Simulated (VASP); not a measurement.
# BeF2 (P1) in VASP: notebook

One crystal, BeF2, is run at these levels: PBEsol; tasks: single point.

Everything below comes from runs of VASP 6.6.1. Logs are shortened: lines on timing, memory, paths and dates and some standing lists are left out, and cuts for length are marked.

## (1) Starting point

The typed cell holds 9 atoms: a = 4.941 Å, b = 4.807 Å, c = 5.433 Å, α = 89.88°, β = 88.84°, γ = 59.98°.

The cell was built by a generator and needn't be a form met in nature.

## (2) Single point, PBEsol

Contents of INCAR:

```
PREC = Accurate
ENCUT = 520
EDIFF = 1E-6
ISMEAR = 1
SIGMA = 0.15
LREAL = F
LASPH = T
NELM = 100
ALGO = Normal
ISIF = 2
LWAVE = F
LCHARG = T
GGA = PS
LELF = T
LVHAR = T
NBANDS = 34
```

Contents of KPOINTS:

```
regular mesh
0
Gamma
  4 4 3
```

Contents of POSCAR:

```
BeF2
1.0
    2.5033376100      4.2595883400      0.0497597600
   -2.3697099600      4.1824382500      0.0047180100
    0.0494538600      0.0345346000      5.4329088700
Be F
3 6
Direct
    0.5058274798      0.4919154595      1.0141171913
    0.5114494957      0.9381759666      0.3450928622
    1.0229180757      0.5120396407      0.6580911109
    0.2102160244      0.1617570911      0.5062235711
    0.7558503815      0.4498616831      0.8326958399
    0.5586420342      0.2422441737      0.1644323911
    0.8421678718      0.7954820505      0.4664596623
    0.1918680683      0.5869881825      0.8814113009
    0.4103182918      0.7779938821      0.1628111383
```

Potentials or basis: VASP PAW PBE potentials, release 64 (Be, F).

Started as:

```
$ cat potpaw_PBE.64/Be/POTCAR potpaw_PBE.64/F/POTCAR > POTCAR
$ mpirun -np 1 vasp_std > vasp.out
```

OUTCAR:

```text
PREC = Accurate
   ENCUT = 520
   EDIFF = 1E-6
   ISMEAR = 1
   LREAL = F
   LASPH = T
   NELM = 100
   ISIF = 2
   GGA = PS

 ion  position               nearest neighbor table
   1  0.506  0.492  0.014-   6 1.37   9 1.45   5 1.50   8 1.57
   2  0.511  0.938  0.345-   9 1.49   4 1.58   7 1.58   6 1.87
   3  0.023  0.512  0.658-   7 1.60   8 1.63   4 1.67   5 1.75
   4  0.210  0.162  0.506-   2 1.58   3 1.67
   5  0.756  0.450  0.833-   1 1.50   3 1.75
   6  0.559  0.242  0.164-   1 1.37   2 1.87
   7  0.842  0.795  0.466-   2 1.58   3 1.60
   8  0.192  0.587  0.881-   1 1.57   3 1.63
   9  0.410  0.778  0.163-   1 1.45   2 1.49

  LATTYP: Found a triclinic cell.
 ALAT       =     4.9409784506
 B/A-ratio  =     0.9729071363
 C/A-ratio  =     1.0996291028
 COS(alpha) =     0.0020246422
 COS(beta)  =     0.0201613798
 COS(gamma) =     0.5003197457

  Lattice vectors:

 A1 = (   2.5033376100,   4.2595883400,   0.0497597600)
 A2 = (  -2.3697099600,   4.1824382500,   0.0047180100)
 A3 = (   0.0494538600,   0.0345346000,   5.4329088700)

Analysis of symmetry for initial positions (statically):
=====================================================================
 Subroutine PRICEL returns:
 Original cell was already a primitive cell.

 Routine SETGRP: Setting up the symmetry group for a
 triclinic supercell.

 Subroutine GETGRP returns: Found  1 space group operations
 (whereof  1 operations were pure point group operations)
 out of a pool of  2 trial point group operations.

The static configuration has the point symmetry C_1 .

Analysis of symmetry for dynamics (positions and initial velocities):
=====================================================================
 Subroutine PRICEL returns:
 Original cell was already a primitive cell.

 Routine SETGRP: Setting up the symmetry group for a
 triclinic supercell.

 Subroutine GETGRP returns: Found  1 space group operations
 (whereof  1 operations were pure point group operations)
 out of a pool of  2 trial point group operations.

The dynamic configuration has the point symmetry C_1 .

 Subroutine INISYM returns: Found  1 space group operations
 (whereof  1 operations are pure point group operations),
 and found     1 'primitive' translations

----------------------------------------------------------------------------------------

                                     Primitive cell

  volume of cell :     111.7088

  direct lattice vectors                    reciprocal lattice vectors
     2.503337610  4.259588340  0.049759760     0.203409609  0.115251903 -0.002584172
    -2.369709960  4.182438250  0.004718010    -0.207147846  0.121726708  0.001111831
     0.049453860  0.034534600  5.432908870    -0.001683129 -0.001161296  0.184086162

  length of vectors
     4.940978451  4.807113195  5.433243701     0.233805792  0.240268303  0.184097519

  position of ions in fractional coordinates (direct lattice)
     0.505827480  0.491915459  0.014117191
     0.511449496  0.938175967  0.345092862
     0.022918076  0.512039641  0.658091111
     0.210216024  0.161757091  0.506223571
     0.755850381  0.449861683  0.832695840
     0.558642034  0.242244174  0.164432391
     0.842167872  0.795482050  0.466459662
     0.191868068  0.586988183  0.881411301
     0.410318292  0.777993882  0.162811138

  ion indices of the primitive-cell ions
   primitive index   ion index
                 1           1
                 2           2
                 3           3
                 4           4
                 5           5
                 6           6
                 7           7
                 8           8
                 9           9

----------------------------------------------------------------------------------------

 KPOINTS: regular mesh

Automatic generation of k-mesh.
 Grid dimensions read from file:
 generate k-points for:    4    4    3

 Generating k-lattice:

  Cartesian coordinates                     Fractional coordinates (reciprocal lattice)
     0.050852402  0.028812976 -0.000646043     0.250000000  0.000000000 -0.000000000
    -0.051786961  0.030431677  0.000277958     0.000000000  0.250000000  0.000000000
    -0.000561043 -0.000387099  0.061362054     0.000000000  0.000000000  0.333333333

  Length of vectors
     0.058451448  0.060067076  0.061365840

  Shift w.r.t. Gamma in fractional coordinates (k-lattice)
     0.000000000  0.000000000  0.000000000

 Subroutine IBZKPT returns following result:
 ===========================================

 Found     26 irreducible k-points:

 Following reciprocal coordinates:
            Coordinates               Weight
  0.000000  0.000000  0.000000      1.000000
  0.250000 -0.000000  0.000000      2.000000
  0.500000 -0.000000  0.000000      1.000000
  0.000000  0.250000  0.000000      2.000000
  0.250000  0.250000  0.000000      2.000000
  0.500000  0.250000  0.000000      2.000000
[... 16 lines left out ...]
  0.000000 -0.250000  0.333333      2.000000
[... 66 lines left out ...]
  free energy    TOTEN  =       -51.39978345 eV

  energy without entropy =      -51.41350545  energy(sigma->0) =      -51.40435745

 E-fermi :  -3.3634     XC(G=0):  -8.1711

 val. band max:       -3.4364959222   @ k =   0.0000   0.0000   0.3333
 cond. band min:       3.8404781880   @ k =   0.0000   0.0000   0.0000
 fundamental gap:      7.2769741102
 Fermi energy:        -3.3633873018

 k-point     1 :       0.0000    0.0000    0.0000
  band No.  band energies     occupation
      1     -24.9632      2.00000
      2     -24.5898      2.00000
      3     -23.9987      2.00000
      4     -23.7786      2.00000
      5     -23.3885      2.00000
      6     -23.2936      2.00000
[... 26 lines left out ...]
     33      11.9561      0.00000
     34      12.7679      0.00000

 k-point     2 :       0.2500   -0.0000    0.0000
  band No.  band energies     occupation
      1     -24.9327      2.00000
      2     -24.5941      2.00000
      3     -24.0273      2.00000
      4     -23.7379      2.00000
      5     -23.4321      2.00000
      6     -23.2986      2.00000
[... 26 lines left out ...]
     33      11.8990      0.00000
     34      12.5199      0.00000

 k-point     3 :       0.5000   -0.0000    0.0000
  band No.  band energies     occupation
      1     -24.8990      2.00000
      2     -24.5999      2.00000
      3     -24.0550      2.00000
      4     -23.6830      2.00000
      5     -23.4942      2.00000
      6     -23.3007      2.00000
[... 26 lines left out ...]
     33      11.7208      0.00000
     34      11.9726      0.00000

 k-point     4 :       0.0000    0.2500    0.0000
  band No.  band energies     occupation
      1     -24.9143      2.00000
      2     -24.5925      2.00000
      3     -24.0568      2.00000
      4     -23.7663      2.00000
      5     -23.3905      2.00000
      6     -23.3025      2.00000
[... 26 lines left out ...]
     33      11.8096      0.00000
     34      12.4885      0.00000

 k-point     5 :       0.2500    0.2500    0.0000
  band No.  band energies     occupation
      1     -24.9150      2.00000
      2     -24.6064      2.00000
      3     -24.0163      2.00000
      4     -23.7472      2.00000
      5     -23.4452      2.00000
      6     -23.2970      2.00000
[... 621 lines left out ...]
 k-point    22 :      -0.2500    0.5000    0.3333
  band No.  band energies     occupation
      1     -24.8600      2.00000
      2     -24.6087      2.00000
      3     -24.0502      2.00000
      4     -23.7833      2.00000
      5     -23.4270      2.00000
      6     -23.3108      2.00000
[... 26 lines left out ...]
     33      11.6424      0.00000
     34      11.9882      0.00000

 k-point    23 :       0.0000   -0.2500    0.3333
  band No.  band energies     occupation
      1     -24.9003      2.00000
      2     -24.6096      2.00000
      3     -24.0266      2.00000
      4     -23.8108      2.00000
      5     -23.3699      2.00000
      6     -23.3069      2.00000
[... 26 lines left out ...]
     33      11.7865      0.00000
     34      12.4873      0.00000

 k-point    24 :       0.2500   -0.2500    0.3333
  band No.  band energies     occupation
      1     -24.8795      2.00000
      2     -24.6004      2.00000
      3     -24.0572      2.00000
      4     -23.7563      2.00000
      5     -23.4297      2.00000
      6     -23.3124      2.00000
[... 26 lines left out ...]
     33      11.5434      0.00000
     34      12.0080      0.00000

 [... further k-points ...]

------------------------ aborting loop because EDIFF is reached ----------------------------------------

  FORCE on cell =-STRESS in cart. coord.  units (eV):
  Direction    XX          YY          ZZ          XY          YZ          ZX
  --------------------------------------------------------------------------------------
  -------------------------------------------------------------------------------------
  Total        0.7617671     -0.7804419     -0.1549655     -2.8057396     -0.0184030      0.3689007
  in kB       10.9256030    -11.1934450     -2.2225845    -40.2411665     -0.2639444      5.2909381
  external PRESSURE =      -0.8301422 kB  Pullay stress =       0.0000000 kB

 VOLUME and BASIS-vectors are now :
 -----------------------------------------------------------------------------
  energy-cutoff  :      520.00
  volume of cell :      111.71
      direct lattice vectors                 reciprocal lattice vectors
     2.503337610  4.259588340  0.049759760     0.203409609  0.115251903 -0.002584172
    -2.369709960  4.182438250  0.004718010    -0.207147846  0.121726708  0.001111831
     0.049453860  0.034534600  5.432908870    -0.001683129 -0.001161296  0.184086162

 POSITION                                       TOTAL-FORCE (eV/Angst)
 -----------------------------------------------------------------------------------
      0.10126      4.21251      0.10419        -1.021328      0.310948     -2.411417
     -0.92581      6.11435      1.90473        -1.191920      1.650983     -0.368433
     -1.12347      2.26192      3.57891         0.208713     -0.861863      1.100174
      0.16796      1.58945      2.76149        -0.324250      1.029434      0.642167
      0.86729      5.12989      4.56369         0.803363      1.507460     -1.674985
      0.83255      3.39843      0.92229         3.004763     -3.224803      2.872299
      0.24624      6.93045      2.57989         0.309047     -1.055798      0.546376
     -0.86709      3.30276      4.80094        -0.577412     -1.207828     -2.256930
     -0.80840      5.00732      0.90863        -1.210977      1.851468      1.550749
 -----------------------------------------------------------------------------------
    total drift:                                0.000993     -0.000973     -0.000232

  FREE ENERGIE OF THE ION-ELECTRON SYSTEM (eV)
  ---------------------------------------------------
  free  energy   TOTEN  =       -51.3997834480 eV

  energy  without entropy=      -51.4135054455  energy(sigma->0) =      -51.40435745
```

Run time: 63 s. Hardware: 1 thread of Intel Xeon Platinum 8488C (Sapphire Rapids), shared host; peak memory 0.25 GiB.

What came out:

```
Free energy            : -51.3998 eV
Pressure               : -0.1 GPa
Largest force          : 5.261 eV/Å
Band gap on the k mesh : 7.28 eV, indirect (least direct gap 7.30 eV)
```

Forces in eV/Å, atoms in the order of the input:
```
Be  -1.021  0.311 -2.411
Be  -1.192  1.651 -0.368
Be   0.209 -0.862  1.100
F   -0.324  1.029  0.642
F    0.803  1.507 -1.675
F    3.005 -3.225  2.872
F    0.309 -1.056  0.546
F   -0.577 -1.208 -2.257
F   -1.211  1.851  1.551
```

Levels at points of the mesh, in eV from the valence-band top:
| k point | band 22 | band 23 | band 24 | band 25 | band 26 | band 27 |
| --- | --- | --- | --- | --- | --- | --- |
| (0.00, 0.00, 0.00) | -0.32 | -0.22 | -0.02 | 7.28 | 10.98 | 11.85 |
| (0.50, 0.00, 0.00) | -0.64 | -0.17 | -0.05 | 9.20 | 9.94 | 11.60 |
| (0.00, 0.50, 0.00) | -0.38 | -0.27 | 0.00 | 9.27 | 10.06 | 11.76 |
| (0.50, 0.50, 0.00) | -0.58 | -0.31 | -0.05 | 9.43 | 9.61 | 11.95 |

Caveat: the PAW data sets were made with another functional, which shifts forces and pressure a little; an odd mesh through Γ misses points on the zone boundary, where band edges often lie. Expect the measured gap to be larger: semilocal functionals such as PBEsol lack the derivative discontinuity.

## (3) Single point, PBEsol

Contents of INCAR:

```
ALGO = Normal ; EDIFF = 1E-6
ENCUT = 520 ; GGA = PS
ISIF = 2 ; ISMEAR = 1
LASPH = True ; LCHARG = False
LREAL = False ; LWAVE = False
NBANDS = 34 ; NELM = 100
PREC = Accurate ; SIGMA = 0.15
```

Contents of KPOINTS:

```
k-points
0
Gamma
  4 4 3
```

Contents of POSCAR:

```
BeF2
1.0
    2.5033376100      4.2595883400      0.0497597600
   -2.3697099600      4.1824382500      0.0047180100
    0.0494538600      0.0345346000      5.4329088700
Be F
3 6
Direct
    0.4756545733      0.5109195131      0.9848387203
    0.4735965162      0.9874851422      0.3310642658
    1.0257478833      0.5089711272      0.6885548405
    0.2326226200      0.1320106732      0.5273815547
    0.7383764910      0.4907550478      0.8052047771
    0.5459776365      0.2327594267      0.1863955658
    0.9014209740      0.7684457812      0.4550422311
    0.1793551185      0.5723928780      0.8799048339
    0.4022365824      0.7870132182      0.1661972784
```

Potentials or basis: VASP PAW PBE potentials, release 64 (Be, F).

Started as:

```
$ cat potpaw_PBE.64/Be/POTCAR potpaw_PBE.64/F/POTCAR > POTCAR
$ mpirun -np 1 vasp_std > vasp.out
```

It took 64 s on 1 thread of Intel Xeon Platinum 8488C (Sapphire Rapids), shared host; peak memory 0.25 GiB.

Results (log left out):

```
Free energy            : -51.4933 eV
Pressure               : -1.7 GPa
Largest force          : 4.106 eV/Å
Band gap on the k mesh : 6.94 eV, indirect (least direct gap 6.99 eV)
```

Forces in eV/Å, atoms in the order of the input:
```
Be   1.160  0.816  1.601
Be   0.899  1.867 -0.202
Be  -1.032 -1.958 -3.458
F   -1.136  0.754  1.516
F    0.101 -0.454  0.009
F    0.222 -0.210 -0.531
F   -0.035 -1.565  1.150
F   -0.163  0.520  0.175
F   -0.014  0.230 -0.260
```

Stress tensor (GPa, compression positive):
```
-3.07  0.75 -0.98
 0.75 -0.65  5.94
-0.98  5.94 -1.25
```

Levels at points of the mesh, in eV from the valence-band top:
| k point | band 20 | band 21 | band 22 | band 23 | band 24 | band 25 | band 26 | band 27 | band 28 | band 29 |
| --- | --- | --- | --- | --- | --- | --- | --- | --- | --- | --- |
| (0.00, 0.00, 0.00) | -1.25 | -0.74 | -0.69 | -0.33 | -0.05 | 6.94 | 10.80 | 11.22 | 11.48 | 12.52 |
| (0.50, 0.00, 0.00) | -1.29 | -1.07 | -0.62 | -0.37 | -0.01 | 9.03 | 9.61 | 11.55 | 11.90 | 12.55 |
| (0.00, 0.50, 0.00) | -1.41 | -1.05 | -0.80 | -0.24 | -0.09 | 9.22 | 9.51 | 11.76 | 12.10 | 12.65 |
| (0.50, 0.50, 0.00) | -1.30 | -1.08 | -0.66 | -0.41 | -0.03 | 9.03 | 9.47 | 11.37 | 12.05 | 12.07 |

Caveat: the PAW data sets were made with another functional, which shifts forces and pressure a little; an odd mesh through Γ misses points on the zone boundary, where band edges often lie.

## (4) Single point, PBEsol

Contents of INCAR:

```
ALGO     = Normal         # electronic algorithm
EDIFF    = 1E-7           # SCF threshold, eV
ENCUT    = 520            # plane-wave cutoff, eV
GGA      = PS             # functional
ISIF     = 2              # what is computed and relaxed
ISMEAR   = 1              # smearing method
LASPH    = True           # aspherical terms in the spheres
LCHARG   = False          # write CHGCAR
LREAL    = False          # projectors in reciprocal space
LWAVE    = False          # write WAVECAR
NBANDS   = 34             # bands
NELM     = 100            # most SCF steps
PREC     = Accurate       # precision mode
SIGMA    = 0.15           # smearing width, eV
```

KPOINTS is that of step 3.

Contents of POSCAR:

```
BeF2
1.0
    2.5033376100      4.2595883400      0.0497597600
   -2.3697099600      4.1824382500      0.0047180100
    0.0494538600      0.0345346000      5.4329088700
Be F
3 6
Direct
    0.4822881859      0.5250795431      0.9812796888
    0.5010064587      0.9947074671      0.3410832104
    0.9792517337      0.4863525662      0.6151557356
    0.2427747734      0.1360260296      0.5712803008
    0.7126992656      0.5238956246      0.7790858658
    0.5478479726      0.2216080716      0.1962115862
    0.9350172344      0.7291750955      0.4584005679
    0.1700880617      0.5646378678      0.8752630691
    0.3974690779      0.8086211115      0.1716389827
```

Started as:

```
$ cat potpaw_PBE.64/Be/POTCAR potpaw_PBE.64/F/POTCAR > POTCAR
$ mpirun -np 1 vasp_std > vasp.out
```

Run time: 68 s. Hardware: 1 thread of Intel Xeon Platinum 8488C (Sapphire Rapids), shared host; peak memory 0.25 GiB.

It converged, with:

```yaml
Free_energy: -51.1317 eV
Pressure: -2.1 GPa
Largest_force: 3.989 eV/Å
Band_gap_on_the_k_mesh: 6.72 eV, direct
```

Forces in eV/Å, atoms in the order of the input:
```
Be  -1.055 -1.333  0.328
Be   0.102 -0.670  0.568
Be   2.250  0.014  3.294
F    0.822  0.337 -1.237
F   -0.263 -1.344  0.442
F   -0.348  1.648 -0.838
F   -2.797  0.424 -2.501
F    0.608  0.771 -0.177
F    0.680  0.151  0.121
```

Stress tensor (GPa, compression positive):
```
-2.41 -4.97  1.77
-4.97 -1.21 -2.36
 1.77 -2.36 -2.58
```

Levels at points of the mesh, in eV from the valence-band top:
```tsv
k point	band 20	band 21	band 22	band 23	band 24	band 25	band 26	band 27	band 28	band 29
(0.00, 0.00, 0.00)	-1.39	-0.95	-0.89	-0.20	0.00	6.72	10.50	10.79	11.73	11.94
(0.50, 0.00, 0.00)	-1.53	-1.30	-0.93	-0.29	-0.11	8.59	9.89	10.77	11.32	12.11
(0.00, 0.50, 0.00)	-1.38	-1.36	-1.01	-0.21	-0.05	8.68	9.24	11.46	11.88	11.98
(0.50, 0.50, 0.00)	-1.53	-1.36	-1.31	-0.30	-0.04	8.52	9.16	11.41	11.74	12.32
```

Caveat: the PAW data sets were made with another functional, which shifts forces and pressure a little.
